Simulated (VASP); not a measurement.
All values below come from LDA (Ceperley-Alder, Perdew-Zunger), VASP's LDA PAW potentials (set 64) (plane waves; VASP 6.6.1).

A VASP calculation is set up with these files.

**POSCAR**
```
TaSe2
1
    3.4019255969    -0.0000000000    -0.0000000000
   -1.7009627985     2.9461537507     0.0000000000
   -0.0000000000     0.0000000000     6.1235136061
Ta Se
1 2
Direct
  0.0000000000   0.0000000000   0.0000000000
  0.6666670000   0.3333330000   0.7289674851
  0.3333330000   0.6666670000   0.2710325149
```

INCAR:
```
SYSTEM = TaSe2
PREC = Accurate
ENCUT = 400
EDIFF = 1E-8
NELM = 100
ALGO = Normal
LREAL = .FALSE.
LASPH = .TRUE.
ISMEAR = 1
SIGMA = 0.1
LMAXMIX = 6
LWAVE = .FALSE.
LCHARG = .FALSE.
IBRION = 1
ISIF = 2
NSW = 30
EDIFFG = -0.001
```

### KPOINTS
```
Automatic mesh
0
Gamma
9 9 5
0 0 0
```

POTCAR, in this order: Ta_pv Se (LDA.64 set). Program: vasp_std.

Output of the run:

OUTCAR:
```
 ion  position               nearest neighbor table
   1  0.000  0.000  0.000-   2 2.57   3 2.57   3 2.57   2 2.57   2 2.57   3 2.57
   2  0.667  0.333  0.729-   1 2.57   1 2.57   1 2.57
   3  0.333  0.667  0.271-   1 2.57   1 2.57   1 2.57
  LATTYP: Found a hexagonal cell.
 ALAT       =     3.4019255969
 C/A-ratio  =     1.8000139720
 Subroutine PRICEL returns:
 Original cell was already a primitive cell.
 Subroutine GETGRP returns: Found 12 space group operations
The static configuration has the point symmetry D_3d.
The dynamic configuration has the point symmetry D_3d.
 Subroutine INISYM returns: Found 12 space group operations
 Subroutine IBZKPT returns following result:
 Found     50 irreducible k-points:

 Following reciprocal coordinates:
            Coordinates               Weight
  0.000000  0.000000  0.000000      1.000000
  0.111111 -0.000000  0.000000      6.000000
  0.222222 -0.000000  0.000000      6.000000
  0.333333  0.000000  0.000000      6.000000
  0.444444 -0.000000  0.000000      6.000000
  0.111111  0.111111  0.000000      6.000000
  0.222222  0.111111  0.000000     12.000000
  0.333333  0.111111  0.000000     12.000000
  0.444444  0.111111  0.000000      6.000000
  0.222222  0.222222  0.000000      6.000000
  0.333333  0.222222  0.000000     12.000000
  0.333333  0.333333  0.000000      2.000000
  0.000000  0.000000  0.200000      2.000000
  0.111111 -0.000000  0.200000      6.000000
  0.000000  0.111111  0.200000      6.000000
  0.222222 -0.000000  0.200000      6.000000
  0.000000  0.222222  0.200000      6.000000
  0.333333  0.000000  0.200000      6.000000
  0.000000  0.333333  0.200000      6.000000
  0.444444 -0.000000  0.200000      6.000000
  0.000000  0.444444  0.200000      6.000000
  0.111111  0.111111  0.200000     12.000000
  0.222222  0.111111  0.200000     12.000000
 -0.111111  0.333333  0.200000     12.000000
  0.333333  0.111111  0.200000     12.000000
 -0.111111  0.444444  0.200000     12.000000
  0.444444  0.111111  0.200000     12.000000
  0.222222  0.222222  0.200000     12.000000
  0.333333  0.222222  0.200000     12.000000
 -0.222222 -0.444444  0.200000     12.000000
  0.333333  0.333333  0.200000      4.000000
  0.000000  0.000000  0.400000      2.000000
  0.111111 -0.000000  0.400000      6.000000
  0.000000  0.111111  0.400000      6.000000
  0.222222 -0.000000  0.400000      6.000000
  0.000000  0.222222  0.400000      6.000000
  0.333333  0.000000  0.400000      6.000000
  0.000000  0.333333  0.400000      6.000000
  0.444444 -0.000000  0.400000      6.000000
  0.000000  0.444444  0.400000      6.000000
   k-points           NKPTS =     50   k-points in BZ     NKDIM =     50   number of bands    NBANDS=     15
   number of dos      NEDOS =    301   number of ions     NIONS =      3
   total plane-waves  NPLWV =  23040
   dimension x,y,z NGX =    24 NGY =   24 NGZ =   40
   dimension x,y,z NGXF=    48 NGYF=   48 NGZF=   80
   ions per type =               1   2
   PREC   = accura    normal or accurate (medium, high low for compatibility)
   ISTART =      0    job   : 0-new  1-cont  2-samecut
   ICHARG =      2    charge: 1-file 2-atom 10-const
   ISPIN  =      1    spin polarized calculation?
   LNONCOLLINEAR =      F non collinear calculations
   LSORBIT =      F    spin-orbit coupling
   INIWAV =      1    electr: 0-lowe 1-rand  2-diag
   ENCUT  =  400.0 eV  29.40 Ry    5.42 a.u.   5.55  5.55  9.99*2*pi/ulx,y,z
   NELM   =    100;   NELMIN=  2; NELMDL= -5     # of ELM steps
   EDIFF  = 0.1E-07   stopping-criterion for ELM
   LREAL  =      F    real-space projection
...
```

### OSZICAR
```
       N       E                     dE             d eps       ncg     rms          rms(c)
DAV:   1     0.121609096510E+03    0.12161E+03   -0.10051E+04  1532   0.111E+03
DAV:   2    -0.194870253815E+02   -0.14110E+03   -0.13945E+03  1955   0.275E+02
DAV:   3    -0.246352321524E+02   -0.51482E+01   -0.50826E+01  1976   0.519E+01
DAV:   4    -0.246840380030E+02   -0.48806E-01   -0.48737E-01  1895   0.528E+00
DAV:   5    -0.246846395106E+02   -0.60151E-03   -0.60135E-03  2078   0.512E-01    0.164E+01
DAV:   6    -0.237739250775E+02    0.91071E+00   -0.57698E+00  1725   0.143E+01    0.770E+00
DAV:   7    -0.236383523520E+02    0.13557E+00   -0.12959E+00  1683   0.568E+00    0.377E+00
DAV:   8    -0.235985978763E+02    0.39754E-01   -0.19933E-01  1992   0.302E+00    0.499E-01
DAV:   9    -0.235970792165E+02    0.15187E-02   -0.63286E-03  1823   0.621E-01    0.150E-01
DAV:  10    -0.235969108962E+02    0.16832E-03   -0.16923E-03  1941   0.295E-01    0.528E-02
DAV:  11    -0.235969113347E+02   -0.43852E-06   -0.15596E-04  1899   0.829E-02    0.335E-02
DAV:  12    -0.235969129167E+02   -0.15819E-05   -0.27800E-05  1913   0.440E-02    0.825E-03
DAV:  13    -0.235969114004E+02    0.15163E-05   -0.70468E-06  1822   0.201E-02    0.136E-03
DAV:  14    -0.235969114350E+02   -0.34662E-07   -0.31201E-07  1956   0.392E-03    0.111E-03
DAV:  15    -0.235969114355E+02   -0.41518E-09   -0.13563E-08  1605   0.931E-04
   1 F= -.23596911E+02 E0= -.23597445E+02  d E =-.235969E+02
       N       E                     dE             d eps       ncg     rms          rms(c)
DAV:   1    -0.235969115051E+02   -0.70098E-07   -0.79291E-06  1521   0.152E-02    0.175E-03
DAV:   2    -0.235969115350E+02   -0.29871E-07   -0.37670E-07  1969   0.348E-03    0.787E-04
DAV:   3    -0.235969115343E+02    0.76102E-09   -0.24456E-09  1016   0.370E-04
   2 F= -.23596912E+02 E0= -.23597445E+02  d E =-.987932E-07
```

### OUTCAR
```
------------------------ aborting loop because EDIFF is reached ----------------------------------------
  FORCE on cell =-STRESS in cart. coord.  units (eV):
  Direction    XX          YY          ZZ          XY          YZ          ZX
  --------------------------------------------------------------------------------------
  Total       -0.0006831     -0.0006831      0.0011396      0.0000000      0.0000000     -0.0000000
  in kB       -0.0178317     -0.0178317      0.0297499      0.0000000      0.0000000     -0.0000000
  external PRESSURE =      -0.0019712 kB  Pullay stress =       0.0000000 kB
  volume of cell :       61.37
      direct lattice vectors                 reciprocal lattice vectors
     3.401925597  0.000000000  0.000000000     0.293951167  0.169712799  0.000000000
    -1.700962798  2.946153751  0.000000000     0.000000000  0.339425598  0.000000000
     0.000000000  0.000000000  6.123513606     0.000000000  0.000000000  0.163304936
  FREE ENERGIE OF THE ION-ELECTRON SYSTEM (eV)
  ---------------------------------------------------
  free  energy   TOTEN  =       -23.5969115343 eV

  energy  without entropy=      -23.5985121729  energy(sigma->0) =      -23.59744508

 reached required accuracy - stopping structural energy minimisation
```
(Selected blocks of OUTCAR.)

**CONTCAR**
```
TaSe2
   1.00000000000000
     3.4019255969000000    0.0000000000000000    0.0000000000000000
    -1.7009627985000000    2.9461537507000002    0.0000000000000000
     0.0000000000000000    0.0000000000000000    6.1235136061000004
  Ta              Se
     1     2
Direct
     0.0000000000000000    0.0000000000000000    0.0000000000000000
     0.6666669999999968    0.3333330000000032    0.7289566796968985
     0.3333330000000032    0.6666669999999968    0.2710433203031015
```

The structure comes from a computed database's TaSe2 entry (P-3m1); how it stands against other phases isn't given here. This run relaxes the ions in a fixed cell. Symmetry was kept, so distortions that lower it aren't found. The start is the result of an earlier pass. The electron count is odd and the run is not spin-polarised, which forces a metal.
